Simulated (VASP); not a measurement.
Runs of VASP 6.6.1 on RuCl2. It takes space group C2/m (No. 12, monoclinic). The conventional cell has a = 6.271 Å, b = 3.844 Å, c = 4.422 Å, α = 90.00°, β = 90.04°, γ = 90.00°. Ru (site symmetry 2/m) is surrounded by 6 Cl at 2.34 to 2.59 Å. Cl (site symmetry m) is surrounded by 3 Ru at 2.34 to 2.59 Å. The cell comes from a database or a generator and needn't be the stable form of this composition.

| level | spin | U | fixed moment (μB) | gap on the mesh (eV) | pressure (GPa) | moment (μB) | largest force (eV/Å) |
| --- | --- | --- | --- | --- | --- | --- | --- |
| r2SCAN | collinear, ferromagnetic start | - | - | 0.96 | -0.8 | 0.00 | 2.55 |
| r2SCAN | collinear, random start | - | - | 0.96 | -0.8 | 0.00 | 2.55 |
| r2SCAN | collinear, ferromagnetic start | - | 1 | - | (b) | 1.00 | 2.14 |
| r2SCAN+U | collinear, ferromagnetic start | Ru d U = 3 eV | - | 2.25 | (a) | 0.00 | 2.38 |

Alike in all rows: task single point; potentials or basis VASP PAW PBE potentials, release 64 (Ru_pv, Cl); cell as given; k mesh 6 × 6 × 4; cutoff (eV) 520; smearing gaussian 0.05 eV.

Q: Fill in the values left out.

A: (a) 3.6; (b) 2.4.

Caveats: the PAW data sets were made with another functional, which shifts forces and pressure a little; the total moment is fixed, so each spin has its own Fermi level (some runs).

A k mesh can miss the band edges, and the runs leave out spin-orbit coupling on Ru.

Wall times with 3 atoms in the input: r2SCAN single point (3 runs), 4.3 to 5.5 min each; r2SCAN+U single point, 10 min. They ran on one MPI rank of Intel Xeon Platinum 8375C (Ice Lake). Launch command: `mpirun -np 1 vasp_std > vasp.out`. The times give a sense of scale, and aren't a controlled comparison. The hosts were shared with other jobs.
